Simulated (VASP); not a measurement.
# Ag3SI (space group Pm-3m): computed properties

Level of theory: LDA (Ceperley-Alder, Perdew-Zunger), VASP's LDA PAW potentials (set 64) (plane waves; VASP 6.6.1).

```json
{
  "space_group": "Pm-3m (221)",
  "cell": "a = b = c = 4.7992 Å, α = β = γ = 90.00°",
  "volume_per_atom": "22.11 Å³/atom",
  "band gap (over mesh and band path)": "0.76 eV",
  "smallest direct gap (over mesh and band path)": "0.76 eV",
  "band_edge_character": "direct, M to M",
  "density": "7.25 g/cm³",
  "optical Γ-point spectrum": "83i (×3), 57i (×3), 29 (×3), 327 (×3) cm⁻¹"
}
```

```cif
data_Ag3IS
_chemical_formula_sum 'Ag3 S1 I1'
_space_group_name_H-M_alt 'P 1'
_space_group_IT_number 1
_cell_length_a 4.79923
_cell_length_b 4.79923
_cell_length_c 4.79923
_cell_angle_alpha 90.000
_cell_angle_beta 90.000
_cell_angle_gamma 90.000
loop_
_space_group_symop_operation_xyz
  'x, y, z'
loop_
_atom_site_label
_atom_site_type_symbol
_atom_site_fract_x
_atom_site_fract_y
_atom_site_fract_z
_atom_site_occupancy
Ag1 Ag 0.50000 0.50000 0.00000 1
Ag2 Ag 0.00000 0.50000 0.50000 1
Ag3 Ag 0.50000 0.00000 0.50000 1
S1 S 0.50000 0.50000 0.50000 1
I1 I 0.00000 0.00000 0.00000 1
```

Unless said otherwise, spin-orbit coupling is left out, though it shifts the bands of the heavy elements here.

The structure comes from a computed database's Ag3SI entry (Pm-3m); how it stands against other phases isn't given here. It was relaxed first, which changed the volume by -12 %. Symmetry was kept in the relaxation. The imaginary modes at Γ (marked i) show that this ideal cubic cell is a saddle point at this level, not a minimum: displacing the atoms along them lowers the energy. The gap and the other values belong to the undistorted cell.
